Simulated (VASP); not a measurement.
Level of theory: PBE GGA, VASP's PBE PAW potentials (set 64) (plane waves; VASP).

A VASP calculation is set up with these files.

File KPOINTS:
```
Automatic mesh
0
Gamma
6 6 6
0 0 0
```

### INCAR
```
SYSTEM  =  SrTe
PREC  =  Accurate; ENCUT  =  480; LREAL  =  .FALSE.
LASPH  =  .TRUE.
EDIFF  =  1E-7; NELM  =  100; ALGO  =  Normal
LMAXMIX  =  4
ISMEAR  =  0; SIGMA  =  0.05
GGA  =  PE
ISIF  =  2
LWAVE  =  .FALSE.; LCHARG  =  .FALSE.
```

**POSCAR**
```
SrTe
1.0
 -0.0504268739   3.3617915910   3.3617915910
  3.3113647171   0.0000000000   3.3113647171
  3.3617915910   3.3617915910  -0.0504268739
Sr Te
1 1
Direct
  0.0000000000   0.0000000000   0.0000000000
  0.5000000000   0.5000000000   0.5000000000
```

POTCAR, in this order: Sr_sv Te (PBE.64 set). Program: vasp_std.

What VASP printed:

### OSZICAR
```
       N       E                     dE             d eps       ncg     rms          rms(c)
DAV:   1     0.708341198932E+02    0.70834E+02   -0.66886E+03  1104   0.109E+03
DAV:   2    -0.379917194176E+01   -0.74633E+02   -0.70170E+02  1312   0.201E+02
DAV:   3    -0.818804944276E+01   -0.43889E+01   -0.43662E+01  1588   0.448E+01
DAV:   4    -0.835959094278E+01   -0.17154E+00   -0.17142E+00  1696   0.843E+00
DAV:   5    -0.836204740686E+01   -0.24565E-02   -0.24562E-02  1496   0.102E+00    0.144E+01
DAV:   6    -0.825966739023E+01    0.10238E+00   -0.20663E-01  1384   0.264E+00    0.870E+00
DAV:   7    -0.826475139756E+01   -0.50840E-02   -0.23178E-01  1516   0.320E+00    0.971E-01
DAV:   8    -0.826419126192E+01    0.56014E-03   -0.28300E-02  1360   0.851E-01    0.288E-01
DAV:   9    -0.826444886087E+01   -0.25760E-03   -0.95660E-04  1448   0.247E-01    0.929E-02
DAV:  10    -0.826465794327E+01   -0.20908E-03   -0.17043E-04  1360   0.907E-02    0.204E-02
DAV:  11    -0.826468549268E+01   -0.27549E-04   -0.30126E-05  1436   0.369E-02    0.278E-02
DAV:  12    -0.826468616955E+01   -0.67687E-06   -0.22912E-06  1508   0.880E-03    0.235E-03
DAV:  13    -0.826468626917E+01   -0.99619E-07   -0.29165E-07  1424   0.319E-03
   1 F= -.82646863E+01 E0= -.82646863E+01  d E =-.988763E-11
```

### OUTCAR
```
------------------------ aborting loop because EDIFF is reached ----------------------------------------
  FORCE on cell =-STRESS in cart. coord.  units (eV):
  Direction    XX          YY          ZZ          XY          YZ          ZX
  --------------------------------------------------------------------------------------
  Total        0.0072368     -0.0005451      0.0072368      0.0000000      0.0000000      0.2105544
  in kB        0.1526209     -0.0114963      0.1526209      0.0000000      0.0000000      4.4404841
  external PRESSURE =       0.0979152 kB  Pullay stress =       0.0000000 kB
  volume of cell :       75.97
      direct lattice vectors                 reciprocal lattice vectors
    -0.050426874  3.361791591  3.361791591    -0.146532236  0.148730219  0.146532236
     3.311364717  0.000000000  3.311364717     0.150995146 -0.148730219  0.150995146
     3.361791591  3.361791591 -0.050426874     0.146532236  0.148730219 -0.146532236
 POSITION                                       TOTAL-FORCE (eV/Angst)
 -----------------------------------------------------------------------------------
      0.00000      0.00000      0.00000        -0.000000      0.000000     -0.000000
      3.31136      3.36179      3.31136         0.000000     -0.000000      0.000000
 -----------------------------------------------------------------------------------
    total drift:                                0.000000      0.000000      0.000000
  FREE ENERGIE OF THE ION-ELECTRON SYSTEM (eV)
  ---------------------------------------------------
  free  energy   TOTEN  =        -8.2646862692 eV

  energy  without entropy=       -8.2646862692  energy(sigma->0) =       -8.26468627
```
(Selected blocks of OUTCAR.)

The compound is SrTe in the rock salt structure. This cell was strained or had an atom moved on purpose.
